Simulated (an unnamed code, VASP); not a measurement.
## Cross-check of GaC between VASP and the unnamed code

One calculation is typed for both programs; each brings its own data sets. How far apart do they land? The cell is generated by rule, not measured, and may not be a known phase. The cell is taken from a series of runs on this material, whose earlier steps may have relaxed, scaled, displaced or heated it; both programs get it as it stands.

Calculated with the unnamed code; plane waves, with VASP 6.6.1 beside it; PBEsol.

The structure was built from a prototype and need not be the compound's stable phase.

**1. The starting structure**

The structure is cubic, space group Pm-3m (No. 221). Conventional cell: a = 2.799 Å, b = 2.799 Å, c = 2.799 Å, α = 90.00°, β = 90.00°, γ = 90.00°. Nearest to Ga lie 8 C at 2.42 Å. Nearest to C lie 8 Ga at 2.42 Å. Farther neighbours are not listed.

As a file:

```cif
data_structure
_symmetry_space_group_name_H-M 'P 1'
_symmetry_Int_Tables_number 1
_cell_length_a 2.7995
_cell_length_b 2.7995
_cell_length_c 2.7995
_cell_angle_alpha 90.000
_cell_angle_beta 90.000
_cell_angle_gamma 90.000
_cell_volume 21.94
loop_
_atom_site_label
_atom_site_type_symbol
_atom_site_fract_x
_atom_site_fract_y
_atom_site_fract_z
_atom_site_occupancy
Ga1 Ga 0.00000 0.00000 0.00000 1
C2 C 0.50000 0.50000 0.50000 1
```

**2. VASP: zone-centre phonons, PBEsol**

Second derivatives magnify differences that forces hide, and they need a tight electronic threshold.

Lines of VASP's logs that name or quote its potential files are left out.

Input file INCAR:

```
SYSTEM = GaC
PREC = Accurate
ENCUT = 600
EDIFF = 1E-08
NELM = 120
ISMEAR = 1
SIGMA = 0.15
LREAL = .FALSE.
ALGO = Normal
GGA = PS
NBANDS = 14
LORBIT = 11
LWAVE = .FALSE.
LCHARG = .FALSE.
ISIF = 2
IBRION = 8
LASPH = .TRUE.
GGA_COMPAT = .FALSE.
```

Input file POSCAR:

```
GaC
1.0
    2.7994855434      0.0000000000      0.0000000000
    0.0000000000      2.7994855434      0.0000000000
    0.0000000000      0.0000000000      2.7994855434
Ga C
1 1
Direct
    0.0000000000      0.0000000000      0.0000000000
    0.5000000000      0.5000000000      0.5000000000
```

Input file KPOINTS:

```
Automatic mesh
0
Gamma
16 16 16
0 0 0
```

Potentials, in the order of the species: Ga_d and C (PBE family, release 64).

Launch:

```bash
$ export OMP_NUM_THREADS=3
$ mpirun -np 1 vasp_std
```

Numbers of over 12 decimals in the logs are rounded to 6 here.

Log:

```text
[banner, memory and clock lines left out]
running    1 mpi-ranks, on    1 nodes
 distrk:  each k-point on    1 cores,    1 groups
 distr:  one band on    1 cores,    1 groups
 Offloading initialized ...    1 GPUs detected
 POSCAR found type information on POSCAR GaC
 POSCAR found :  2 types and       2 ions
|                                                                             |
|               ----> ADVICE to this user running VASP <----                  |
|                                                                             |
|     You enforced a specific xc type in the INCAR file but a different       |
|     [... a line on the potential file left out ...]
|     I HOPE YOU KNOW WHAT YOU ARE DOING!                                     |
|                                                                             |

 LDA part: xc-table for (Slater+PW92), standard interpolation
 POSCAR, INCAR and KPOINTS ok, starting setup
 FFT: planning ... GRIDC
 FFT: planning ... GRID_SOFT
 FFT: planning ... GRID
 WAVECAR not read
 entering main loop
       N       E                     dE             d eps       ncg     rms          rms(c)
DAV:   1     0.677707093307E+02    0.67771E+02   -0.90166E+03  5146   0.224E+03
DAV:   2    -0.526723557903E+01   -0.73038E+02   -0.68515E+02  5142   0.329E+02
DAV:   3    -0.968837549859E+01   -0.44211E+01   -0.43106E+01  5496   0.646E+01
DAV:   4    -0.974367877205E+01   -0.55303E-01   -0.55166E-01  5306   0.714E+00
DAV:   5    -0.974433226965E+01   -0.65350E-03   -0.65345E-03  5452   0.758E-01    0.321E+00
DAV:   6    -0.925660928589E+01    0.48772E+00   -0.92694E-01  6432   0.256E+01    0.103E+00
DAV:   7    -0.924298657102E+01    0.13623E-01   -0.57132E-02  4746   0.230E+00    0.642E-01
DAV:   8    -0.923301008317E+01    0.99765E-02   -0.12351E-02  6124   0.106E+00    0.154E-01
DAV:   9    -0.923274148177E+01    0.26860E-03   -0.81103E-04  6450   0.508E-01    0.415E-02
DAV:  10    -0.923273517642E+01    0.63054E-05   -0.47111E-05  5192   0.697E-02    0.773E-03
DAV:  11    -0.923273421211E+01    0.96431E-06   -0.13755E-06  5398   0.115E-02    0.735E-04
DAV:  12    -0.923273436510E+01   -0.15299E-06   -0.10560E-07  5854   0.351E-03    0.101E-03
DAV:  13    -0.923273434594E+01    0.19162E-07   -0.63278E-09  3306   0.819E-04    0.200E-04
DAV:  14    -0.923273433938E+01    0.65537E-08   -0.11289E-09  2622   0.319E-04
   1 F= -.92327343E+01 E0= -.92328714E+01  d E =0.411252E-03
 Linear response reoptimize wavefunctions to high precision
DAV:   1    -0.923273433871E+01    0.67780E-09   -0.26425E-10  2820   0.157E-04
DAV:   2    -0.923273433872E+01   -0.96634E-11   -0.97105E-11  2550   0.917E-05
 Linear response DOF=            2
 Linear response progress:
  Degree of freedom:   1/  2
       N       E                     dE             d eps       ncg     rms          rms(c)
RMM:   1    -0.158019791270E+00   -0.15802E+00    0.16179E-01 14323   0.789E+00
RMM:   2    -0.158516506094E+00   -0.49671E-03   -0.17960E-02 20696   0.125E+00    0.394E-02
RMM:   3    -0.158606122652E+00   -0.89617E-04   -0.20955E-03 21272   0.355E-01    0.231E-02
RMM:   4    -0.158346430100E+00    0.25969E-03   -0.17933E-04 22202   0.110E-01    0.569E-03
RMM:   5    -0.158286505830E+00    0.59924E-04   -0.15890E-05 22751   0.355E-02    0.159E-03
RMM:   6    -0.158278159882E+00    0.83459E-05   -0.20827E-06 22832   0.123E-02    0.443E-04
RMM:   7    -0.158279912947E+00   -0.17531E-05   -0.36968E-07 23323   0.443E-03    0.119E-04
RMM:   8    -0.158280699343E+00   -0.78640E-06   -0.65524E-08 22532   0.172E-03    0.226E-05
RMM:   9    -0.158280590216E+00    0.10913E-06   -0.78121E-09 23676   0.675E-04    0.244E-05
RMM:  10    -0.158280681078E+00   -0.90863E-07   -0.13039E-09 23092   0.284E-04    0.352E-05
RMM:  11    -0.158280433328E+00    0.24775E-06   -0.28819E-09 22121   0.157E-04    0.639E-06
RMM:  12    -0.158280351762E+00    0.81566E-07   -0.38102E-09 23937   0.780E-05    0.259E-06
RMM:  13    -0.158280346887E+00    0.48756E-08   -0.30294E-09 22687   0.439E-05    0.196E-06
 first order change of Fermi-energy   0.76176E-03
 force on displaced ion       1 direction 1 :   0.960   0.000  -0.000
 Linear response progress:
  Degree of freedom:   2/  2
       N       E                     dE             d eps       ncg     rms          rms(c)
RMM:   1    -0.103644749260E+00   -0.10364E+00    0.30182E-02 23661   0.170E+00
RMM:   2    -0.102616870490E+00    0.10279E-02   -0.22568E-03 19940   0.376E-01    0.593E-02
RMM:   3    -0.102939882196E+00   -0.32301E-03   -0.22533E-04 21113   0.115E-01    0.300E-02
RMM:   4    -0.103234788119E+00   -0.29491E-03   -0.48361E-05 21126   0.518E-02    0.105E-02
RMM:   5    -0.103241323081E+00   -0.65350E-05   -0.31251E-06 21649   0.142E-02    0.101E-03
RMM:   6    -0.103229146560E+00    0.12177E-04   -0.38766E-07 21458   0.438E-03    0.473E-04
RMM:   7    -0.103233644367E+00   -0.44978E-05   -0.50115E-08 21573   0.144E-03    0.514E-05
RMM:   8    -0.103233157950E+00    0.48642E-06   -0.78104E-09 21647   0.431E-04    0.366E-05
RMM:   9    -0.103232825969E+00    0.33198E-06   -0.25584E-09 22120   0.155E-04    0.381E-06
RMM:  10    -0.103232780596E+00    0.45373E-07   -0.16438E-09 21562   0.692E-05    0.136E-06
RMM:  11    -0.103232772900E+00    0.76963E-08   -0.13690E-09 21860   0.363E-05    0.731E-07
 first order change of Fermi-energy  -0.97230E-03
 force on displaced ion       2 direction 1 :   0.953  -0.000   0.000
 Linear response finished
```

OUTCAR, selected parts (step 2):

```text
ion  position               nearest neighbor table
   1  0.000  0.000  0.000-   2 2.42   2 2.42   2 2.42   2 2.42   2 2.42   2 2.42   2 2.42   2 2.42

  LATTYP: Found a simple cubic cell.
 ALAT       =     2.7994855434

 Subroutine GETGRP returns: Found 48 space group operations
 (whereof 48 operations were pure point group operations)

The static configuration has the point symmetry O_h .

 Found    165 irreducible k-points:

   k-points           NKPTS =    165   k-points in BZ     NKDIM =    165   number of bands    NBANDS=     14

   dimension x,y,z NGX =    24 NGY =   24 NGZ =   24
   dimension x,y,z NGXF=    48 NGYF=   48 NGZF=   48

   ENCUT  =  600.0 eV  44.10 Ry    6.64 a.u.   5.59  5.59  5.59*2*pi/ulx,y,z

   NELECT =      17.0000    total number of electrons

 k-points in reciprocal lattice and weights: Automatic mesh
   0.00000000  0.00000000  0.00000000       0.000
   0.06250000  0.00000000  0.00000000       0.001
   0.12500000  0.00000000  0.00000000       0.001
   0.18750000  0.00000000  0.00000000       0.001
   0.25000000  0.00000000  0.00000000       0.001
   0.31250000  0.00000000  0.00000000       0.001
   0.37500000  0.00000000  0.00000000       0.001
   0.43750000  0.00000000  0.00000000       0.001
   0.50000000  0.00000000  0.00000000       0.001
[...]
0.50000000  0.50000000  0.43750000       0.001
   0.50000000  0.50000000  0.50000000       0.000

 average (electrostatic) potential at core
       1 -62.7941       2 -48.2471

  Total       -0.5070537     -0.5070537     -0.5070537      0.0000000      0.0000000     -0.0000000
  in kB      -37.0279626    -37.0279626    -37.0279626      0.0000000      0.0000000     -0.0000000
  external PRESSURE =     -37.0279626 kB  Pullay stress =       0.0000000 kB

  energy-cutoff  :      600.00
  volume of cell :       21.94
      direct lattice vectors                 reciprocal lattice vectors
     2.799485543  0.000000000  0.000000000     0.357208489  0.000000000  0.000000000
     0.000000000  2.799485543  0.000000000     0.000000000  0.357208489  0.000000000
     0.000000000  0.000000000  2.799485543     0.000000000  0.000000000  0.357208489

 POSITION                                       TOTAL-FORCE (eV/Angst)
 -----------------------------------------------------------------------------------
      0.00000      0.00000      0.00000         0.000000      0.000000      0.000000
      1.39974      1.39974      1.39974         0.000000      0.000000      0.000000
 -----------------------------------------------------------------------------------
    total drift:                               -0.000000      0.000000      0.000000

 Eigenvectors and eigenvalues of the dynamical matrix
 ----------------------------------------------------

   1 f  =    0.006521 THz     0.040975 2PiTHz    0.217529 cm-1     0.026970 meV
             X         Y         Z           dx          dy          dz
      0.000000  0.000000  0.000000    -0.364991    0.821347    0.210353
      1.399743  1.399743  1.399743    -0.152075    0.342218    0.087645

   2 f  =    0.006521 THz     0.040975 2PiTHz    0.217529 cm-1     0.026970 meV
             X         Y         Z           dx          dy          dz
      0.000000  0.000000  0.000000     0.846235    0.338749    0.145646
      1.399743  1.399743  1.399743     0.352588    0.141142    0.060684

   3 f  =    0.006521 THz     0.040975 2PiTHz    0.217529 cm-1     0.026970 meV
             X         Y         Z           dx          dy          dz
      0.000000  0.000000  0.000000    -0.052400   -0.250431    0.886914
      1.399743  1.399743  1.399743    -0.021833   -0.104343    0.369537

   4 f/i=    4.769294 THz    29.966355 2PiTHz  159.086510 cm-1    19.724205 meV
             X         Y         Z           dx          dy          dz
      0.000000  0.000000  0.000000    -0.360685    0.133523    0.000000
      1.399743  1.399743  1.399743     0.865668   -0.320465    0.000000

   5 f/i=    4.769294 THz    29.966355 2PiTHz  159.086510 cm-1    19.724205 meV
             X         Y         Z           dx          dy          dz
      0.000000  0.000000  0.000000    -0.133523   -0.360685   -0.000000
      1.399743  1.399743  1.399743     0.320465    0.865668   -0.000000

   6 f/i=    4.769294 THz    29.966355 2PiTHz  159.086510 cm-1    19.724205 meV
             X         Y         Z           dx          dy          dz
      0.000000  0.000000  0.000000    -0.000000   -0.000000   -0.384606
      1.399743  1.399743  1.399743    -0.000000    0.000000    0.923081

 ELASTIC MODULI CONTR FROM IONIC RELAXATION (kBar)
 Direction    XX          YY          ZZ          XY          YZ          ZX
 --------------------------------------------------------------------------------
 XX           0.0000      0.0000      0.0000      0.0000      0.0000      0.0000
 YY           0.0000      0.0000      0.0000      0.0000      0.0000      0.0000
 ZZ           0.0000      0.0000      0.0000      0.0000      0.0000      0.0000
 XY           0.0000      0.0000      0.0000      0.0000      0.0000      0.0000
 YZ           0.0000      0.0000      0.0000      0.0000      0.0000      0.0000
 ZX           0.0000      0.0000      0.0000      0.0000      0.0000      0.0000
 --------------------------------------------------------------------------------
```

This run has no spin polarisation. Its electron count is odd, so without a moment it is a metal by construction. Energies printed during the response cycles are not total energies of the cell.

[end of part 1 of 2]

[Lines on the potential files, build, host, timing and source positions are cut from VASP's logs without a mark.]

[Logs are printed without paths, hosts, clocks, repeated set-up lines and the standing remarks that a program may print on its own settings, such as how far it seeks lower states.]

[Hosts, paths, dates, database ids (printed as entryN), source tags and the programs' standing remarks are cut or masked in the printed files.]

[VASP runs that did not converge can be left out without a line of their own.]
